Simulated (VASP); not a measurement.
These are PBEsol GGA, VASP's PBE PAW potentials (set 64) (plane waves; VASP 6.6.1) values and carry that method's errors.

VASP ran on this input.

File POSCAR:
```
Li2Se
1.0
  0.0000000000   2.6073745184   2.6073745184
  2.6073745184   0.0000000000   2.6073745184
  2.6073745184   2.6073745184   0.0000000000
Li Se
2 1
Cartesian
  1.3036872592   1.3036872592   1.3036872592
  3.9110617776   3.9110617776   3.9110617776
  0.0000000000   0.0000000000   0.0000000000
```

### KPOINTS
```
Automatic mesh
0
Gamma
7 7 7
0 0 0
```

### INCAR
```
SYSTEM = Li2Se
PREC = Accurate
ENCUT = 620
EDIFF = 1E-6
NELM = 100
ALGO = Normal
LREAL = .FALSE.
LASPH = .TRUE.
ISMEAR = 0
SIGMA = 0.05
GGA = PS
LMAXMIX = 4
LWAVE = .FALSE.
LCHARG = .FALSE.
IBRION = 2
ISIF = 3
NSW = 40
EDIFFG = -0.02
PSTRESS = 300
```

POTCAR, in this order: Li_sv Se (PBE.64 set). Program: vasp_std.

Output

### OSZICAR
```
       N       E                     dE             d eps       ncg     rms          rms(c)
DAV:   1     0.446752488703E+02    0.44675E+02   -0.67247E+03   400   0.142E+03
DAV:   2    -0.459736008290E+01   -0.49273E+02   -0.47138E+02   472   0.220E+02
DAV:   3    -0.104411521714E+02   -0.58438E+01   -0.58215E+01   706   0.590E+01
DAV:   4    -0.105761365740E+02   -0.13498E+00   -0.13492E+00   548   0.109E+01
DAV:   5    -0.105775106925E+02   -0.13741E-02   -0.13740E-02   596   0.956E-01    0.341E+00
DAV:   6    -0.104037409482E+02    0.17377E+00   -0.23663E-01   448   0.246E+00    0.219E+00
DAV:   7    -0.103782615019E+02    0.25479E-01   -0.16277E-01   518   0.235E+00    0.803E-01
DAV:   8    -0.103815284454E+02   -0.32669E-02   -0.20624E-02   494   0.126E+00    0.195E-01
DAV:   9    -0.103814970147E+02    0.31431E-04   -0.76294E-04   560   0.195E-01    0.659E-02
DAV:  10    -0.103815505534E+02   -0.53539E-04   -0.19652E-04   428   0.164E-01    0.178E-02
DAV:  11    -0.103815520167E+02   -0.14633E-05   -0.14605E-05   590   0.432E-02    0.642E-03
DAV:  12    -0.103815521686E+02   -0.15192E-06   -0.63530E-07   408   0.895E-03
   1 F= -.37433432E+01 E0= -.37433432E+01  d E =-.374334E+01
```

OUTCAR:
```
------------------------ aborting loop because EDIFF is reached ----------------------------------------
  FORCE on cell =-STRESS in cart. coord.  units (eV):
  Direction    XX          YY          ZZ          XY          YZ          ZX
  --------------------------------------------------------------------------------------
  Total        6.6529980      6.6529980      6.6529980      0.0000000     -0.0000000      0.0000000
  in kB      300.6683603    300.6683603    300.6683603      0.0000000     -0.0000000      0.0000000
  external PRESSURE =       0.6683603 kB  Pullay stress =     300.0000000 kB
  volume of cell :       35.45
      direct lattice vectors                 reciprocal lattice vectors
     0.000000000  2.607374518  2.607374518    -0.191763782  0.191763782  0.191763782
     2.607374518  0.000000000  2.607374518     0.191763782 -0.191763782  0.191763782
     2.607374518  2.607374518  0.000000000     0.191763782  0.191763782 -0.191763782
 POSITION                                       TOTAL-FORCE (eV/Angst)
 -----------------------------------------------------------------------------------
      1.30369      1.30369      1.30369        -0.000000     -0.000000     -0.000000
      3.91106      3.91106      3.91106         0.000000      0.000000      0.000000
      0.00000      0.00000      0.00000        -0.000000     -0.000000      0.000000
 -----------------------------------------------------------------------------------
    total drift:                                0.000000     -0.000000      0.000000
  FREE ENERGIE OF THE ION-ELECTRON SYSTEM (eV)
  ---------------------------------------------------
  free  energy   TOTEN  =       -10.3815521686 eV

  energy  without entropy=      -10.3815521686  energy(sigma->0) =      -10.38155217
  enthalpy is  TOTEN    =        -3.7433432161 eV   P V=        6.6382089524

 reached required accuracy - stopping structural energy minimisation
```
(Selected blocks of OUTCAR.)

OUTCAR:
```
 val. band max:        4.0328388245   @ k =   0.0000   0.0000   0.0000

 cond. band min:       6.4076294506   @ k =   0.4286   0.4286   0.0000


 Fermi energy:         4.3471954642

 k-point     1 :       0.0000    0.0000    0.0000
  band No.  band energies     occupation
      1     -39.8102      2.00000
      2     -39.6776      2.00000
      3      -8.8652      2.00000
      4       4.0328      2.00000
      5       4.0328      2.00000
      6       4.0328      2.00000
      7       9.4292      0.00000
      8       9.5153      0.00000
      9       9.5153      0.00000
     10       9.5154      0.00000

 k-point     2 :       0.1429    0.0000    0.0000
  band No.  band energies     occupation
      1     -39.8029      2.00000
      2     -39.6834      2.00000
      3      -8.7458      2.00000
      4       2.7056      2.00000
      5       3.7914      2.00000
      6       3.7914      2.00000
      7       9.7028      0.00000
      8       9.9721      0.00000
      9       9.9721      0.00000
     10      10.9146      0.00000

 k-point     3 :       0.2857    0.0000    0.0000
  band No.  band energies     occupation
      1     -39.7824      2.00000
      2     -39.6996      2.00000
      3      -8.4415      2.00000
      4       0.7188      2.00000
      5       3.3614      2.00000
      6       3.3614      2.00000
      7      10.2596      0.00000
      8      10.2596      0.00000
      9      10.3243      0.00000
     10      12.7692      0.00000

 k-point     4 :       0.4286    0.0000    0.0000
  band No.  band energies     occupation
      1     -39.7541      2.00000
      2     -39.7246      2.00000
      3      -8.1486      2.00000
      4      -0.5340      2.00000
      5       3.0870      2.00000
      6       3.0870      2.00000
      7       9.9118      0.00000
      8       9.9119      0.00000
      9      10.9577      0.00000
     10      13.5148      0.00000

 k-point     5 :       0.1429    0.1429    0.0000
...
```

The compound is Li2Se in the antifluorite structure. It was relaxed first under an external pressure of 30 GPa.
